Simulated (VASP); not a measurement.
Consider the following.

```xyz
6
Lattice="3.5561 0.0000 0.0000 0.0000 3.5561 0.0000 0.0000 0.0000 30.3272" Properties=species:S:1:pos:R:3 pbc="T T T"
Pb     0.0000     1.7781     8.8772
Pb     1.7781     0.0000    11.3917
Pb     0.0000     1.7781    13.9063
Pb     1.7781     0.0000    16.4209
Pb     0.0000     1.7781    18.9354
Pb     1.7781     0.0000    21.4500
```

Calculation: PBE GGA, VASP's PBE PAW potentials (set 64) (plane waves; VASP). Settings: PREC = Normal, EDIFF = 1E-5, 400 eV cut-off, 8×8×1 Γ-centred mesh, first-order Methfessel-Paxton smearing of 0.10 eV, potentials Pb_d.

**Question.** The ions are relaxed. Give the cell that the relaxation ends in.

**Answer.** 
```xyz
6
Lattice="3.5561 0.0000 0.0000 0.0000 3.5561 0.0000 0.0000 0.0000 30.3272" Properties=species:S:1:pos:R:3 pbc="T T T"
Pb     0.0000     1.7781     8.9762
Pb     1.7781     0.0000    11.2826
Pb     0.0000     1.7781    13.8908
Pb     1.7781     0.0000    16.4364
Pb     0.0000     1.7781    19.0446
Pb     1.7781     0.0000    21.3510
```

**Question.** How much energy does the relaxation gain?

**Answer.** The energy (σ→0) changes by -13.3 meV/atom, in 9 ionic steps.

| step | E(σ→0) (eV) | max force (eV/Å) | pressure (GPa) | volume (Å³) |
|---|---|---|---|---|
| 1 | -20.7860 | 0.394 | -0.49 | 383.52 |
| 2 | -20.8091 | 0.324 | -0.40 | 383.52 |
| 3 | -20.8549 | 0.132 | -0.29 | 383.52 |
| 4 | -20.8023 | 0.482 | 0.29 | 383.52 |
| 5 | -20.8633 | 0.056 | -0.16 | 383.52 |
| 6 | -20.8640 | 0.049 | -0.02 | 383.52 |
| 7 | -20.8641 | 0.050 | -0.13 | 383.52 |
| 8 | -20.8647 | 0.039 | -0.11 | 383.52 |
| 9 | -20.8660 | 0.015 | -0.12 | 383.52 |

The cell is a thin slab with vacuum, built from Pb (fcc): (100) face.
